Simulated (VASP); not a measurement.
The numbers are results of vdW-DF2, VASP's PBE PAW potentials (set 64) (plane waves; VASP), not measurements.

VASP ran on this input.

### POSCAR
```
Tl
1.0
  1.9020339933  -3.2944196486   0.0000000000
  1.9020339933   3.2944196486   0.0000000000
  0.0000000000   0.0000000000   5.8117700686
Tl
2
direct
  0.3333330000   0.6666670000   0.2500000000
  0.6666670000   0.3333330000   0.7500000000
```

### INCAR
```
! general
SYSTEM   = Tl
PREC     = Accurate
ENCUT    = 520
LREAL    = F   ! projection in real space or not
LASPH    = T   ! aspherical one-centre terms
ICHARG   = 11   ! fixed density

! electronic loop
EDIFF    = 1E-7   ! SCF stop (eV)
NELM     = 100
ALGO     = Normal
LMAXMIX  = 4

! smearing
ISMEAR   = 0
SIGMA    = 0.05   ! width (eV)

! functional
GGA      = ML
LUSE_VDW = T
AGGAC    = 0.0
ZAB_VDW  = -1.8867

! output
LWAVE    = F
LCHARG   = F
LORBIT   = 11   ! lm-projected
```

KPOINTS:
```
k-points along high-symmetry lines
10
Line-mode
Reciprocal
  0.000000   0.000000   0.000000 ! GAMMA
 -0.000000   0.500000   0.000000 ! M

 -0.000000   0.500000   0.000000 ! M
 -0.333333   0.666667   0.000000 ! K

 -0.333333   0.666667   0.000000 ! K
  0.000000   0.000000   0.000000 ! GAMMA

  0.000000   0.000000   0.000000 ! GAMMA
  0.000000   0.000000   0.500000 ! A

  0.000000   0.000000   0.500000 ! A
 -0.000000   0.500000   0.500000 ! L

 -0.000000   0.500000   0.500000 ! L
 -0.333333   0.666667   0.500000 ! H

 -0.333333   0.666667   0.500000 ! H
  0.000000   0.000000   0.500000 ! A

 -0.000000   0.500000   0.500000 ! L
 -0.000000   0.500000   0.000000 ! M

 -0.333333   0.666667   0.500000 ! H
 -0.333333   0.666667   0.000000 ! K
```

POTCAR, in this order: Tl_d (PBE.64 set). Program: vasp_std. Read from the step before: CHGCAR.

The resulting files:

### OUTCAR
```
 ion  position               nearest neighbor table
   1  0.333  0.667  0.250-   2 3.64   2 3.64   2 3.64   2 3.64   2 3.64   2 3.64
   2  0.667  0.333  0.750-   1 3.64   1 3.64   1 3.64   1 3.64   1 3.64   1 3.64
  LATTYP: Found a hexagonal cell.
 ALAT       =     3.8040681031
 C/A-ratio  =     1.5277776084
 Subroutine PRICEL returns:
 Original cell was already a primitive cell.
 Subroutine GETGRP returns: Found 24 space group operations
The static configuration has the point symmetry D_3d.
 The point group associated with its full space group is D_6h.
The dynamic configuration has the point symmetry D_3d.
 Subroutine INISYM returns: Found 24 space group operations
   k-points           NKPTS =     90   k-points in BZ     NKDIM =     90   number of bands    NBANDS=     17
   number of dos      NEDOS =    301   number of ions     NIONS =      2
   total plane-waves  NPLWV =  37632
   dimension x,y,z NGX =    28 NGY =   28 NGZ =   48
   dimension x,y,z NGXF=    56 NGYF=   56 NGZF=   96
   ions per type =               2
   PREC   = accura    normal or accurate (medium, high low for compatibility)
   ISTART =      0    job   : 0-new  1-cont  2-samecut
   ICHARG =     11    charge: 1-file 2-atom 10-const
   ISPIN  =      1    spin polarized calculation?
   LNONCOLLINEAR =      F non collinear calculations
   LSORBIT =      F    spin-orbit coupling
...
```

### OSZICAR
```
       N       E                     dE             d eps       ncg     rms          rms(c)
DAV:   1     0.130216138423E+03    0.13022E+03   -0.14091E+04  3108   0.139E+03
DAV:   2     0.328913866500E+01   -0.12693E+03   -0.12550E+03  3249   0.282E+02
DAV:   3     0.115769870586E+01   -0.21314E+01   -0.21260E+01  3531   0.327E+01
DAV:   4     0.114192733185E+01   -0.15771E-01   -0.15770E-01  3616   0.277E+00
DAV:   5     0.114172778216E+01   -0.19955E-03   -0.19955E-03  3451   0.314E-01
DAV:   6     0.114172316970E+01   -0.46125E-05   -0.46128E-05  3529   0.426E-02
DAV:   7     0.114172302431E+01   -0.14539E-06   -0.14501E-06  3499   0.704E-03
DAV:   8     0.114172301917E+01   -0.51441E-08   -0.47645E-08  2654   0.119E-03
   1 F= 0.11417230E+01 E0= 0.11417969E+01  d E =-.147666E-03
```

OUTCAR:
```
 val. band max:        4.0138790957   @ k =   0.0000   0.0000   0.2222

 cond. band min:       4.1591012257   @ k =  -0.3333   0.6667   0.3333



 k-point     1 :       0.0000    0.0000    0.0000
  band No.  band energies     occupation
      1      -7.0574      2.00000
      2      -6.9698      2.00000
      3      -6.9698      2.00000
      4      -6.9529      2.00000
      5      -6.9408      2.00000
      6      -6.9408      2.00000
      7      -6.9402      2.00000
      8      -6.9402      2.00000
      9      -6.7189      2.00000
     10      -6.7189      2.00000
     11      -4.2855      2.00000
     12      -0.6493      2.00000
     13       2.6346      2.00000
     14      10.1930      0.00000
     15      10.1930      0.00000
     16      11.8846      0.00000
     17      11.8847      0.00000

 k-point     2 :       0.0000    0.0556    0.0000
  band No.  band energies     occupation
      1      -7.0539      2.00000
      2      -6.9806      2.00000
      3      -6.9634      2.00000
      4      -6.9440      2.00000
      5      -6.9437      2.00000
      6      -6.9405      2.00000
      7      -6.9389      2.00000
      8      -6.9340      2.00000
      9      -6.7242      2.00000
     10      -6.7173      2.00000
     11      -4.2418      2.00000
     12      -0.6226      2.00000
     13       2.6887      2.00000
     14       9.6899      0.00000
     15      10.0073      0.00000
     16      11.5498      0.00000
     17      11.9699      0.00000

 k-point     3 :       0.0000    0.1111    0.0000
  band No.  band energies     occupation
      1      -7.0489      2.00000
      2      -6.9920      2.00000
      3      -6.9529      2.00000
      4      -6.9526      2.00000
      5      -6.9449      2.00000
      6      -6.9364      2.00000
      7      -6.9191      2.00000
      8      -6.9163      2.00000
      9      -6.7390      2.00000
     10      -6.7130      2.00000
     11      -4.1107      2.00000
     12      -0.5438      2.00000
...
```

The density is held fixed in this step, so its total energy and stress have no physical meaning. Unless said otherwise, spin-orbit coupling is left out, though it shifts the bands of the heavy elements here.

The crystal is Tl in the hcp structure, a metal. The band edges printed above come only from the k-points on this path, so the space between them is not to be read as a band gap. It was relaxed first, which changed the volume by +27 %.
